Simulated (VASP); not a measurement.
```
CaCsF3
1.0
    4.50060     0.00000     0.00000
    0.00000     4.50060     0.00000
    0.00000     0.00000     4.50060
Cs Ca F
1 1 3
Direct
  0.00000   0.00000   0.00000
  0.50000   0.50000   0.50000
  0.00000   0.50000   0.50000
  0.50000   0.00000   0.50000
  0.50000   0.50000   0.00000
```

Method: PBEsol GGA, VASP's PBE PAW potentials (set 64) (plane waves; VASP). Numerical set-up: 520 eV cut-off, 5×5×5 Γ-centred mesh, Gaussian smearing of 0.010 eV, potentials Cs_sv Ca_sv F.

Problem. Give the electronic dielectric tensor ε∞ (DFPT, local fields included).

Solution. 
```
2.40  0.00  0.00
0.00  2.40  0.00
0.00  0.00  2.40
```

Problem. Give the Born effective charges.

Solution. 
```
atom   Z*xx   Z*yy   Z*zz   mean
----  -----  -----  -----  -----
Cs1    1.33   1.33   1.33   1.33
Ca2    2.43   2.43   2.43   2.43
F3    -1.60  -1.08  -1.08  -1.26
F4    -1.08  -1.60  -1.08  -1.26
F5    -1.08  -1.08  -1.60  -1.26
```

The structure comes from a computed database's CsCaF3 entry (Pm-3m); how it stands against other phases isn't given here. It was relaxed first.
